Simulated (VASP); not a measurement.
These are LDA (Ceperley-Alder, Perdew-Zunger) + U (Dudarev), VASP's LDA PAW potentials (set 64) (plane waves; VASP 6.6.1) values and carry that method's errors.

A VASP calculation is set up with these files.

**INCAR**
```
# general
SYSTEM   = FeBiO3
PREC     = Accurate
ENCUT    = 320   # plane-wave cut-off (eV)
LREAL    = F   # projection in real space or not
LASPH    = T

# electronic loop
EDIFF    = 1E-6   # SCF stop (eV)
NELM     = 100   # most electronic steps
ALGO     = Normal   # blocked Davidson
LMAXMIX  = 4   # l cut-off of mixed one-centre charges

# smearing
ISMEAR   = 0   # Gaussian
SIGMA    = 0.05

# spin
ISPIN    = 2   # spin-polarised

# DFT+U
LDAU     = T
LDAUTYPE = 2   # Dudarev
LDAUL    = 2 -1 -1
LDAUU    = 5.3 0 0
LDAUJ    = 0 0 0

# ions
ISIF     = 2   # forces and stress, cell fixed

# output
LWAVE    = F
LCHARG   = F
LORBIT   = 11
```

**POSCAR**
```
FeBiO3
1
    2.8591620000     1.6507370000     4.7437530000
   -2.8591620000     1.6507370000     4.7437530000
    0.0000000000    -3.3014760000     4.7437530000
Fe Bi O
2 2 6
Direct
  0.2233400000   0.2233400000   0.2233400000
  0.7233400000   0.7233400000   0.7233400000
  0.4989330000   0.4989330000   0.4989330000
  0.9989330000   0.9989330000   0.9989330000
  0.0361500000   0.8848300000   0.4336800000
  0.4336800000   0.0361500000   0.8848300000
  0.8848300000   0.4336800000   0.0361500000
  0.9336800000   0.3848300000   0.5361500000
  0.3848300000   0.5361500000   0.9336800000
  0.5361500000   0.9336800000   0.3848300000
```

**KPOINTS**
```
Automatic mesh
0
Gamma
2 2 2
0 0 0
```

POTCAR, in this order: Fe Bi_d O (LDA.64 set). Program: vasp_std. The INCAR's line for the spin-polarised start is left out here.

Output of the run:

**OSZICAR**
```
       N       E                     dE             d eps       ncg     rms          rms(c)
DAV:   1     0.911673380696E+03    0.91167E+03   -0.29027E+04   848   0.134E+03
DAV:   2     0.795387292296E+02   -0.83213E+03   -0.78176E+03   890   0.434E+02
DAV:   3    -0.749648187168E+02   -0.15450E+03   -0.14659E+03   987   0.205E+02
DAV:   4    -0.848277150634E+02   -0.98629E+01   -0.97478E+01  1008   0.550E+01
DAV:   5    -0.852264018231E+02   -0.39869E+00   -0.39829E+00  1219   0.107E+01    0.357E+01
DAV:   6    -0.683724636899E+02    0.16854E+02   -0.88975E+01  1309   0.111E+02    0.540E+01
DAV:   7    -0.693346435283E+02   -0.96218E+00   -0.15662E+01  1043   0.338E+01    0.247E+01
DAV:   8    -0.690407669843E+02    0.29388E+00   -0.25301E+00  1128   0.744E+00    0.178E+01
DAV:   9    -0.688501080170E+02    0.19066E+00   -0.73507E-01  1074   0.126E+01    0.688E+00
DAV:  10    -0.688874904226E+02   -0.37382E-01   -0.15793E-01   991   0.511E+00    0.225E+00
DAV:  11    -0.688657144196E+02    0.21776E-01   -0.82861E-02  1076   0.402E+00    0.939E-01
DAV:  12    -0.688664471572E+02   -0.73274E-03   -0.30230E-02  1208   0.159E+00    0.258E-01
DAV:  13    -0.688670519721E+02   -0.60481E-03   -0.51769E-03  1036   0.391E-01    0.210E-01
DAV:  14    -0.688671724677E+02   -0.12050E-03   -0.39361E-04  1182   0.145E-01    0.131E-01
DAV:  15    -0.688671807531E+02   -0.82854E-05   -0.13188E-04  1020   0.922E-02    0.714E-02
DAV:  16    -0.688671832004E+02   -0.24473E-05   -0.27269E-05   876   0.664E-02    0.124E-02
DAV:  17    -0.688671830140E+02    0.18635E-06   -0.53953E-06   775   0.146E-02
   1 F= -.68867183E+02 E0= -.68867183E+02  d E =-.374899E-14  mag=    10.0000
```

File OUTCAR:
```
------------------------ aborting loop because EDIFF is reached ----------------------------------------
  FORCE on cell =-STRESS in cart. coord.  units (eV):
  Direction    XX          YY          ZZ          XY          YZ          ZX
  --------------------------------------------------------------------------------------
  Total      -33.7227552    -33.7227436    -31.4307109      0.0000000      0.0000044      0.0000000
  in kB     -402.2013178   -402.2011795   -374.8647842      0.0000000      0.0000527      0.0000000
  external PRESSURE =    -393.0890938 kB  Pullay stress =       0.0000000 kB
  volume of cell :      134.34
      direct lattice vectors                 reciprocal lattice vectors
     2.859162000  1.650737000  4.743753000     0.174876415  0.100964963  0.070267866
    -2.859162000  1.650737000  4.743753000    -0.174876415  0.100964963  0.070267866
     0.000000000 -3.301476000  4.743753000     0.000000000 -0.201929925  0.070267824
  FREE ENERGIE OF THE ION-ELECTRON SYSTEM (eV)
  ---------------------------------------------------
  free  energy   TOTEN  =       -68.8671830140 eV

  energy  without entropy=      -68.8671830140  energy(sigma->0) =      -68.86718301

 total charge

# of ion       s       p       d       tot
------------------------------------------
    1        0.366   0.484   5.753   6.602
    2        0.366   0.484   5.753   6.602
    3        1.650   0.833  10.000  12.483
    4        1.650   0.833  10.000  12.483
    5        1.632   3.436   0.000   5.069
    6        1.632   3.436   0.000   5.069
    7        1.632   3.436   0.000   5.069
    8        1.632   3.436   0.000   5.069
    9        1.632   3.436   0.000   5.069
   10        1.632   3.436   0.000   5.069
--------------------------------------------------
tot         13.827  23.250  31.505  68.583

 magnetization (x)

# of ion       s       p       d       tot
------------------------------------------
    1        0.021   0.039   4.266   4.326
    2        0.021   0.039   4.266   4.326
    3        0.004   0.012   0.001   0.017
    4        0.004   0.012   0.001   0.017
    5        0.010   0.174   0.000   0.184
    6        0.010   0.174   0.000   0.184
    7        0.010   0.174   0.000   0.184
    8        0.010   0.174   0.000   0.184
    9        0.010   0.174   0.000   0.184
   10        0.010   0.174   0.000   0.184
--------------------------------------------------
tot          0.108   1.147   8.533   9.788
```
(Selected blocks of OUTCAR.)

At this cut-off the stress carries a Pulay error, which pulls relaxed volumes low.  The run has a spin-polarised start. Other spin orders were not tried in this run. The result is ferromagnetic, whereas real BiFeO3 is antiferromagnetic, so this is not the ground-state order.

The structure is the ferroelectric R3c phase from a computed database's FeBiO3 entry, with its cell scaled. It is larger than the real crystal's, which adds to the strongly negative pressure; how the phase stands against other phases isn't given here. The cell was not relaxed at this level. The k-mesh is coarse (spacing up to 0.67 per Å, 2π included), so the numbers may not be converged in it. The run is one of a series of settings (ENCUT = 320, GGA removed, KPOINTS 2×2×2 Γ-centred mesh, POTCAR Fe Bi_d O (LDA.64 set) against the base run), some of them coarse on purpose.
